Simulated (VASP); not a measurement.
Method: PBE GGA, VASP's PBE PAW potentials (set 64) (plane waves; VASP 6.6.1).

Input for VASP

KPOINTS:
```
K-points
0
gamma
5 5 1
```

### INCAR
```
SYSTEM = ZrS2
PREC = Accurate
ENCUT = 300
EDIFF = 1E-6
NELM = 100
ALGO = Normal
LREAL = .FALSE.
LASPH = .TRUE.
ISMEAR = -1
SIGMA = 0.1
GGA = PE
LMAXMIX = 4
LWAVE = .FALSE.
LCHARG = .FALSE.
ISIF = 2
```

### POSCAR
```
ZrS2
1
    3.5811290000     0.0000000000     0.0000000000
   -1.7905650000     3.1013490000     0.0000000000
    0.0000000000     0.0000000000    16.9473320000
Zr S
1 2
Direct
  0.0000000000   0.0000000000   0.5000000000
  0.3333330000   0.6666670000   0.5869560000
  0.6666670000   0.3333330000   0.4130440000
```

POTCAR, in this order: Zr_sv S (PBE.64 set). Program: vasp_std.

What VASP printed:

File OSZICAR:
```
       N       E                     dE             d eps       ncg     rms          rms(c)
DAV:   1     0.116352015861E+03    0.11635E+03   -0.93285E+03   216   0.794E+02
DAV:   2    -0.997207460908E+01   -0.12632E+03   -0.12544E+03   200   0.222E+02
DAV:   3    -0.231482913836E+02   -0.13176E+02   -0.13160E+02   312   0.592E+01
DAV:   4    -0.233410116712E+02   -0.19272E+00   -0.19267E+00   224   0.801E+00
DAV:   5    -0.233498467555E+02   -0.88351E-02   -0.88350E-02   280   0.113E+00    0.178E+01
DAV:   6    -0.214039487732E+02    0.19459E+01   -0.78769E+00   184   0.159E+01    0.886E+00
DAV:   7    -0.213252233937E+02    0.78725E-01   -0.80037E-01   248   0.516E+00    0.313E+00
DAV:   8    -0.213292677096E+02   -0.40443E-02   -0.67818E-02   192   0.170E+00    0.841E-01
DAV:   9    -0.213271579543E+02    0.21098E-02   -0.65347E-03   264   0.595E-01    0.392E-01
DAV:  10    -0.213262399241E+02    0.91803E-03   -0.23157E-03   224   0.305E-01    0.141E-01
DAV:  11    -0.213261455286E+02    0.94396E-04   -0.16302E-04   224   0.909E-02    0.564E-02
DAV:  12    -0.213259027457E+02    0.24278E-03   -0.34006E-04   224   0.755E-02    0.239E-02
DAV:  13    -0.213259842433E+02   -0.81498E-04   -0.57396E-05   192   0.355E-02    0.156E-02
DAV:  14    -0.213260754953E+02   -0.91252E-04   -0.73825E-05   216   0.329E-02    0.222E-02
DAV:  15    -0.213261380203E+02   -0.62525E-04   -0.75285E-06   240   0.133E-02    0.635E-03
DAV:  16    -0.213261903583E+02   -0.52338E-04   -0.91150E-06   200   0.110E-02    0.171E-02
DAV:  17    -0.213262432147E+02   -0.52856E-04   -0.35839E-06   200   0.627E-03    0.236E-03
DAV:  18    -0.213262827285E+02   -0.39514E-04   -0.37975E-06   208   0.609E-03    0.521E-03
DAV:  19    -0.213262904844E+02   -0.77559E-05   -0.41923E-07   176   0.223E-03    0.137E-03
DAV:  20    -0.213262934536E+02   -0.29692E-05   -0.18614E-07   168   0.130E-03    0.333E-04
DAV:  21    -0.213262943065E+02   -0.85294E-06   -0.52710E-08   152   0.728E-04
   1 F= -.21326294E+02 E0= -.21325097E+02  d E =-.239461E-02
```

File OUTCAR:
```
------------------------ aborting loop because EDIFF is reached ----------------------------------------
  FORCE on cell =-STRESS in cart. coord.  units (eV):
  Direction    XX          YY          ZZ          XY          YZ          ZX
  --------------------------------------------------------------------------------------
  Total        2.4330182      2.4330187      0.6024530     -0.0000004      0.0000000      0.0000000
  in kB       20.7101860     20.7101902      5.1281633     -0.0000033      0.0000000      0.0000000
  external PRESSURE =      15.5161798 kB  Pullay stress =       0.0000000 kB
  volume of cell :      188.22
      direct lattice vectors                 reciprocal lattice vectors
     3.581129000  0.000000000  0.000000000     0.279241546  0.161220211  0.000000000
    -1.790565000  3.101349000  0.000000000     0.000000000  0.322440332  0.000000000
     0.000000000  0.000000000 16.947332000     0.000000000  0.000000000  0.059006338
 POSITION                                       TOTAL-FORCE (eV/Angst)
 -----------------------------------------------------------------------------------
      0.00000      0.00000      8.47367         0.000000      0.000000      0.000000
     -0.00000      2.06757      9.94734         0.000000      0.000000      0.284106
      1.79057      1.03378      6.99999        -0.000000      0.000000     -0.284106
 -----------------------------------------------------------------------------------
    total drift:                               -0.000000      0.000000      0.000000
  FREE ENERGIE OF THE ION-ELECTRON SYSTEM (eV)
  ---------------------------------------------------
  free  energy   TOTEN  =       -21.3262943065 eV

  energy  without entropy=      -21.3238996977  energy(sigma->0) =      -21.32509700
```
(Selected blocks of OUTCAR.)

OUTCAR:
```
 val. band max:       -2.3351082862   @ k =   0.0000   0.0000   0.0000

 cond. band min:      -1.3485307612   @ k =   0.4000   0.0000   0.0000


 Fermi energy:        -1.8968646720

 k-point     1 :       0.0000    0.0000    0.0000
  band No.  band energies     occupation
      1     -51.1515      2.00000
      2     -29.2651      2.00000
      3     -29.0721      2.00000
      4     -29.0721      2.00000
      5     -14.9741      2.00000
      6     -13.7984      2.00000
      7      -6.3666      2.00000
      8      -5.0025      2.00000
      9      -5.0025      2.00000
     10      -3.4126      2.00000
     11      -2.3351      1.97532
     12      -2.3351      1.97532
     13      -0.6911      0.00001
     14      -0.6911      0.00001
     15       0.0890      0.00000
     16       2.8944      0.00000

 k-point     2 :       0.2000   -0.0000    0.0000
  band No.  band energies     occupation
      1     -51.1424      2.00000
      2     -29.2392      2.00000
      3     -29.1895      2.00000
      4     -29.0973      2.00000
      5     -14.5654      2.00000
      6     -13.8389      2.00000
      7      -5.8915      2.00000
      8      -5.5892      2.00000
      9      -4.8122      2.00000
     10      -4.2499      2.00000
     11      -3.0795      1.99999
     12      -2.9099      1.99992
     13      -0.8294      0.00005
     14       0.2930      0.00000
     15       0.6414      0.00000
     16       2.1438      0.00000

 k-point     3 :       0.4000    0.0000    0.0000
  band No.  band energies     occupation
      1     -51.1277      2.00000
      2     -29.3749      2.00000
      3     -29.1951      2.00000
      4     -29.1380      2.00000
      5     -14.0990      2.00000
      6     -13.6135      2.00000
      7      -6.5550      2.00000
      8      -5.4938      2.00000
      9      -4.8208      2.00000
     10      -4.7565      2.00000
     11      -3.5960      2.00000
     12      -3.2985      2.00000
     13      -1.3485      0.00828
...
```

At this cut-off the stress carries a Pulay error, which pulls relaxed volumes low. The cell holds a wide vacuum, so values per volume refer to the whole cell.

The cell is a sheet with vacuum, built from a generated structure.
